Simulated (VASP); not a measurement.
# Ba2SeS (CuAu-ordered zincblende type (invented)) (P-4m2) in VASP: single point with LDA

Aim: the single point of Ba2SeS (CuAu-ordered zincblende type (invented)) with LDA.

All numbers are computed with VASP 6.6.1; they aren't measurements. Logs are shortened: lines on timing, memory, paths and dates and some standing lists are left out, and cuts for length are marked.

### 1 The cell of the first run

It takes space group P-4m2 (No. 115, tetragonal). Conventional cell: a = 5.076 Å, b = 5.076 Å, c = 7.166 Å, α = 90.00°, β = 90.00°, γ = 90.00°. Within 4.0 Å of S (site symmetry -4m2) lie 4 Ba at 3.06 Å. Se (site symmetry -4m2) has 4 Ba at 3.16 Å within 4.2 Å. Ba (site symmetry 2mm) has 2 S at 3.06 Å and 2 Se at 3.16 Å within 4.0 Å.

### 2 Single point, LDA

INCAR reads:

```
PREC     = Accurate       # precision mode
ENCUT    = 520            # plane-wave cutoff, eV
EDIFF    = 1E-7           # SCF threshold, eV
ISMEAR   = 0              # smearing method
SIGMA    = 0.01           # smearing width, eV
LREAL    = F              # projectors in reciprocal space
LASPH    = T              # aspherical terms in the spheres
NELM     = 80             # most SCF steps
ALGO     = Normal         # electronic algorithm
ISIF     = 2              # what is computed and relaxed
LWAVE    = F              # write WAVECAR
LCHARG   = F              # write CHGCAR
GGA      = CA             # functional
NBANDS   = 24             # bands
```

KPOINTS reads:

```
regular mesh
0
Gamma
  6 6 4
```

POSCAR reads:

```
Ba2SeS
1.0
    5.0764506857      0.0000000000      0.0000000000
    0.0000000000      5.0764506857      0.0000000000
    0.0000000000      0.0000000000      7.1660513014
S Se Ba
1 1 2
Direct
    0.0000000000      0.0000000000      0.0000000000
    0.5000000000      0.5000000000      0.5000000000
    0.0000000000      0.5000000000      0.2381051615
    0.5000000000      0.0000000000      0.7618948385
```

Potentials or basis: VASP PAW LDA potentials, release 64 (S, Se, Ba_sv).

Run with:

```sh
$ cat potpaw_LDA.64/S/POTCAR potpaw_LDA.64/Se/POTCAR potpaw_LDA.64/Ba_sv/POTCAR > POTCAR
$ mpirun -np 1 vasp_std > vasp.out
```

OUTCAR:

```text
PREC = Accurate
   ENCUT = 520
   EDIFF = 1E-7
   ISMEAR = 0
   LREAL = F
   LASPH = T
   NELM = 80
   ISIF = 2
   GGA = CA

 ion  position               nearest neighbor table
   1  0.000  0.000  0.000-   3 3.06   4 3.06   3 3.06   4 3.06
   2  0.500  0.500  0.500-   3 3.16   4 3.16   4 3.16   3 3.16
   3  0.000  0.500  0.238-   1 3.06   1 3.06   2 3.16   2 3.16
   4  0.500  0.000  0.762-   1 3.06   1 3.06   2 3.16   2 3.16

  LATTYP: Found a simple tetragonal cell.
 ALAT       =     5.0764506857
 C/A-ratio  =     1.4116263006

  Lattice vectors:

 A1 = (   5.0764506857,   0.0000000000,   0.0000000000)
 A2 = (   0.0000000000,   5.0764506857,   0.0000000000)
 A3 = (   0.0000000000,   0.0000000000,   7.1660513014)

Analysis of symmetry for initial positions (statically):
=====================================================================
 Subroutine PRICEL returns:
 Original cell was already a primitive cell.

 Routine SETGRP: Setting up the symmetry group for a
 simple tetragonal supercell.

 Subroutine GETGRP returns: Found  8 space group operations
 (whereof  8 operations were pure point group operations)
 out of a pool of 16 trial point group operations.

The static configuration has the point symmetry D_2d.

Analysis of symmetry for dynamics (positions and initial velocities):
=====================================================================
 Subroutine PRICEL returns:
 Original cell was already a primitive cell.

 Routine SETGRP: Setting up the symmetry group for a
 simple tetragonal supercell.

 Subroutine GETGRP returns: Found  8 space group operations
 (whereof  8 operations were pure point group operations)
 out of a pool of 16 trial point group operations.

The dynamic configuration has the point symmetry D_2d.

 Subroutine INISYM returns: Found  8 space group operations
 (whereof  8 operations are pure point group operations),
 and found     1 'primitive' translations

----------------------------------------------------------------------------------------

                                     Primitive cell

  volume of cell :     184.6717

  direct lattice vectors                    reciprocal lattice vectors
     5.076450686  0.000000000  0.000000000     0.196988026  0.000000000  0.000000000
     0.000000000  5.076450686  0.000000000     0.000000000  0.196988026  0.000000000
     0.000000000  0.000000000  7.166051301     0.000000000  0.000000000  0.139546866

  length of vectors
     5.076450686  5.076450686  7.166051301     0.196988026  0.196988026  0.139546866

  position of ions in fractional coordinates (direct lattice)
     0.000000000  0.000000000  0.000000000
     0.500000000  0.500000000  0.500000000
     0.000000000  0.500000000  0.238105162
     0.500000000  0.000000000  0.761894838

  ion indices of the primitive-cell ions
   primitive index   ion index
                 1           1
                 2           2
                 3           3
                 4           4

----------------------------------------------------------------------------------------

 KPOINTS: regular mesh

Automatic generation of k-mesh.
 Grid dimensions read from file:
 generate k-points for:    6    6    4

 Generating k-lattice:

  Cartesian coordinates                     Fractional coordinates (reciprocal lattice)
     0.032831338  0.000000000  0.000000000     0.166666667  0.000000000  0.000000000
     0.000000000  0.032831338  0.000000000     0.000000000  0.166666667  0.000000000
     0.000000000  0.000000000  0.034886716     0.000000000  0.000000000  0.250000000

  Length of vectors
     0.032831338  0.032831338  0.034886716

  Shift w.r.t. Gamma in fractional coordinates (k-lattice)
     0.000000000  0.000000000  0.000000000

 Subroutine IBZKPT returns following result:
 ===========================================

 Found     30 irreducible k-points:

 Following reciprocal coordinates:
            Coordinates               Weight
  0.000000  0.000000  0.000000      1.000000
  0.166667  0.000000  0.000000      4.000000
  0.333333  0.000000  0.000000      4.000000
  0.500000  0.000000  0.000000      2.000000
  0.166667  0.166667  0.000000      4.000000
  0.333333  0.166667  0.000000      8.000000
[... 16 lines left out ...]
  0.333333  0.000000  0.500000      4.000000
  0.500000  0.000000  0.500000      2.000000
 [... further k-points ...]
   k-points           NKPTS =     30   k-points in BZ     NKDIM =     30   number of bands    NBANDS=     24
   number of dos      NEDOS =    301   number of ions     NIONS =      4
   total plane-waves  NPLWV =  86400
   dimension x,y,z NGX =    40 NGY =   40 NGZ =   54
   dimension x,y,z NGXF=    80 NGYF=   80 NGZF=  108
   ions per type =               1   1   2
   NGX,Y,Z   is equivalent  to a cutoff of  13.10, 13.10, 12.53 a.u.
   NGXF,Y,Z  is equivalent  to a cutoff of  26.20, 26.20, 25.06 a.u.
 SYSTEM =  unknown system
   PREC   = accura    normal or accurate (medium, high low for compatibility)
   ISTART =      0    job   : 0-new  1-cont  2-samecut
   ICHARG =      2    charge: 1-file 2-atom 10-const
   ISPIN  =      1    spin polarized calculation?
   LNONCOLLINEAR =      F non collinear calculations
   LSORBIT =      F    spin-orbit coupling
   LASPH  =      T    aspherical Exc in radial PAW
   ENCUT  =  520.0 eV  38.22 Ry    6.18 a.u.   9.44  9.44 13.32*2*pi/ulx,y,z
   NELM   =     80;   NELMIN=  2; NELMDL= -5     # of ELM steps
   EDIFF  = 0.1E-06   stopping-criterion for ELM
   LREAL  =      F    real-space projection
   EDIFFG = 0.1E-05   stopping-criterion for IOM
   NSW    =      0    number of steps for IOM
   IBRION =     -1    ionic relax: 0-MD 1-quasi-New 2-CG
   NFREE  =      0    steps in history (QN), initial steepest desc. (CG)
   ISIF   =      2    stress and relaxation
   ISYM   =      2    0-nonsym 1-usesym 2-fastsym
   POTIM  = 0.5000    time-step for ionic-motion
   TEBEG  =    0.0;   TEEND  =   0.0 temperature during run
   PSTRESS=    0.0 pullay stress
   NELECT =      32.0000    total number of electrons
   NUPDOWN=      -1.0000    fix difference up-down
   EMIN   =  10.00;   EMAX   =-10.00  energy-range for DOS
   EFERMI =   0.00;   METHOD = LEGACY
   ISMEAR =     0;   SIGMA  =   0.01  broadening in eV -4-tet -1-fermi 0-gaus
   EFERMI_NEDOS =   21; number of points for ismear=-14 and -15
   IALGO  =     38    algorithm
   IMIX   =      4    mixing-type and parameters
     AMIX     =   0.40;   BMIX     =  1.00
     AMIX_MAG =   1.60;   BMIX_MAG =  1.00
  volume/ion in A,a.u.               =      46.17       311.56
  Fermi-wavevector in a.u.,A,eV,Ry     =   0.912693  1.724740 11.333770  0.833009
  Thomas-Fermi vector in A             =   2.037118
   LORBIT       =      0    0 simple, 1 ext, 2 COOP (PROOUT), +10 PAW based schemes
   GGA     = CA    functional components
   LHFCALC =     F    Hartree Fock is set to
   AEXX    =    0.0000 exact exchange contribution
   IVDW    =     0    specifies the selected vdW correction
   LEPSILON=     F    determine dielectric tensor
   LRPA    =     F    only Hartree local field effects (RPA)
 non-spin polarized calculation
 Gauss-broadening in eV      SIGMA  =   0.01
  energy-cutoff  :      520.00
  volume of cell :      184.67
 maximum number of plane-waves:      4999
 NGX is ok and might be reduce to    40
   NGX = 19   NGY = 19   NGZ = 27

 number of electron      31.9999995 magnetization

 Free energy of the ion-electron system (eV)
  ---------------------------------------------------
  ext. energy  EPLUGINS =         0.00000000
  ---------------------------------------------------
  free energy    TOTEN  =       -20.30880619 eV

  energy without entropy =      -20.30880619  energy(sigma->0) =      -20.30880619

 E-fermi :  -0.4018     XC(G=0):  -7.5057

 val. band max:       -0.5212722290   @ k =   0.5000   0.5000   0.5000
 cond. band min:       1.7530713741   @ k =   0.0000   0.0000   0.0000
 fundamental gap:      2.2743436031
 Fermi energy:        -0.4018437050

 k-point     1 :       0.0000    0.0000    0.0000
  band No.  band energies     occupation
      1     -26.7362      2.00000
      2     -26.7199      2.00000
      3     -12.5944      2.00000
      4     -12.0275      2.00000
      5     -12.0275      2.00000
      6     -11.9376      2.00000
[... 16 lines left out ...]
     23       5.3512      0.00000
     24       5.3936      0.00000

 k-point     2 :       0.1667    0.0000    0.0000
  band No.  band energies     occupation
      1     -26.7342      2.00000
      2     -26.7200      2.00000
      3     -12.5814      2.00000
      4     -12.0757      2.00000
      5     -12.0414      2.00000
      6     -12.0203      2.00000
[... 16 lines left out ...]
     23       5.7290      0.00000
     24       5.8543      0.00000

 k-point     3 :       0.3333    0.0000    0.0000
  band No.  band energies     occupation
      1     -26.7292      2.00000
      2     -26.7210      2.00000
      3     -12.5465      2.00000
      4     -12.3001      2.00000
      5     -12.0726      2.00000
      6     -12.0028      2.00000
[... 16 lines left out ...]
     23       5.4061      0.00000
     24       5.8970      0.00000

 k-point     4 :       0.5000    0.0000    0.0000
  band No.  band energies     occupation
      1     -26.7242      2.00000
      2     -26.7241      2.00000
      3     -12.4746      2.00000
      4     -12.4603      2.00000
      5     -12.0612      2.00000
      6     -12.0148      2.00000
[... 16 lines left out ...]
     23       5.2179      0.00000
     24       5.2765      0.00000

 k-point     5 :       0.1667    0.1667    0.0000
  band No.  band energies     occupation
      1     -26.7322      2.00000
      2     -26.7200      2.00000
      3     -12.5745      2.00000
      4     -12.1626      2.00000
      5     -12.0522      2.00000
      6     -12.0310      2.00000
[... 16 lines left out ...]
     23       5.4378      0.00000
     24       6.2677      0.00000

 k-point     6 :       0.3333    0.1667    0.0000
  band No.  band energies     occupation
      1     -26.7277      2.00000
      2     -26.7206      2.00000
      3     -12.5556      2.00000
      4     -12.3533      2.00000
      5     -12.0674      2.00000
      6     -12.0214      2.00000
[... 16 lines left out ...]
     23       5.4868      0.00000
     24       5.7203      0.00000
[... 379 lines left out ...]
 k-point    21 :       0.0000    0.0000    0.5000
  band No.  band energies     occupation
      1     -26.7301      2.00000
      2     -26.7260      2.00000
      3     -12.3435      2.00000
      4     -12.3197      2.00000
      5     -12.0016      2.00000
      6     -12.0016      2.00000
[... 16 lines left out ...]
     23       5.7479      0.00000
     24       5.9744      0.00000

 k-point    22 :       0.1667    0.0000    0.5000
  band No.  band energies     occupation
      1     -26.7289      2.00000
      2     -26.7253      2.00000
      3     -12.3913      2.00000
      4     -12.3611      2.00000
      5     -11.9988      2.00000
      6     -11.9970      2.00000
[... 16 lines left out ...]
     23       5.2800      0.00000
     24       5.5004      0.00000

 k-point    23 :       0.3333    0.0000    0.5000
  band No.  band energies     occupation
      1     -26.7262      2.00000
      2     -26.7241      2.00000
      3     -12.4852      2.00000
      4     -12.4518      2.00000
      5     -11.9932      2.00000
      6     -11.9850      2.00000
[... 16 lines left out ...]
     23       4.7062      0.00000
     24       4.9733      0.00000

 k-point    24 :       0.5000    0.0000    0.5000
  band No.  band energies     occupation
      1     -26.7242      2.00000
      2     -26.7241      2.00000
      3     -12.5306      2.00000
      4     -12.4984      2.00000
      5     -11.9903      2.00000
      6     -11.9796      2.00000
[... 16 lines left out ...]
     23       4.4908      0.00000
     24       4.5517      0.00000

 [... further k-points ...]
[... 5 lines left out ...]
  --------------------------------------------------------------------------------------
  -------------------------------------------------------------------------------------
  Total       -1.7982137     -1.7982137     -1.7950194      0.0000000      0.0000000      0.0000000
  in kB      -15.6009709    -15.6009709    -15.5732580      0.0000000      0.0000000      0.0000000
  external PRESSURE =     -15.5917333 kB  Pullay stress =       0.0000000 kB

 VOLUME and BASIS-vectors are now :
 -----------------------------------------------------------------------------
  energy-cutoff  :      520.00
  volume of cell :      184.67
      direct lattice vectors                 reciprocal lattice vectors
     5.076450686  0.000000000  0.000000000     0.196988026  0.000000000  0.000000000
     0.000000000  5.076450686  0.000000000     0.000000000  0.196988026  0.000000000
     0.000000000  0.000000000  7.166051301     0.000000000  0.000000000  0.139546866

 POSITION                                       TOTAL-FORCE (eV/Angst)
 -----------------------------------------------------------------------------------
      0.00000      0.00000      0.00000        -0.000000     -0.000000      0.000000
      2.53823      2.53823      3.58303         0.000000      0.000000      0.000000
      0.00000      2.53823      1.70627        -0.000000      0.000000      0.018167
      2.53823      0.00000      5.45978        -0.000000     -0.000000     -0.018167
 -----------------------------------------------------------------------------------
    total drift:                                0.000000      0.000000     -0.000000

  FREE ENERGIE OF THE ION-ELECTRON SYSTEM (eV)
  ---------------------------------------------------
  free  energy   TOTEN  =       -20.3088061869 eV

  energy  without entropy=      -20.3088061869  energy(sigma->0) =      -20.30880619
```

Wall time 55 s (1 thread of Intel Xeon 6975P-C (Granite Rapids), shared host); peak memory 0.32 GiB.

What came out:

```yaml
Free_energy: -20.3088 eV
Pressure: -1.6 GPa
Largest_force: 0.018 eV/Å
Band_gap_on_the_k_mesh: 2.27 eV, indirect (least direct gap 2.28 eV)
```

Forces in eV/Å, atoms in the order of the input:
```
S    0.000  0.000  0.000
Se   0.000  0.000  0.000
Ba   0.000  0.000  0.018
Ba   0.000  0.000 -0.018
```

Levels at points of the mesh, in eV from the valence-band top:
```csv
k point,band 12,band 13,band 14,band 15,band 16,band 17,band 18,band 19,band 20,band 21
"(0.00, 0.00, 0.00)",-0.70,-0.70,-0.67,-0.01,-0.01,2.27,3.10,4.27,4.70,4.76
"(0.50, 0.00, 0.00)",-0.65,-0.53,-0.52,-0.45,-0.25,3.57,3.93,4.13,4.40,4.63
"(0.50, 0.50, 0.00)",-1.16,-0.06,-0.03,-0.03,-0.01,3.00,3.15,4.27,4.27,5.73
"(0.00, 0.00, 0.50)",-1.00,-0.50,-0.50,-0.26,-0.26,3.40,3.54,3.95,4.12,5.07
"(0.50, 0.00, 0.50)",-0.67,-0.56,-0.43,-0.41,-0.30,3.91,4.34,4.74,4.82,4.83
"(0.50, 0.50, 0.50)",-0.72,-0.51,-0.51,-0.06,0.00,2.97,3.13,4.00,4.00,5.52
```

Caveat: spin-orbit coupling is left out, which moves the levels of the heavy elements. As with any semilocal functional, this LDA gap is likely too small.
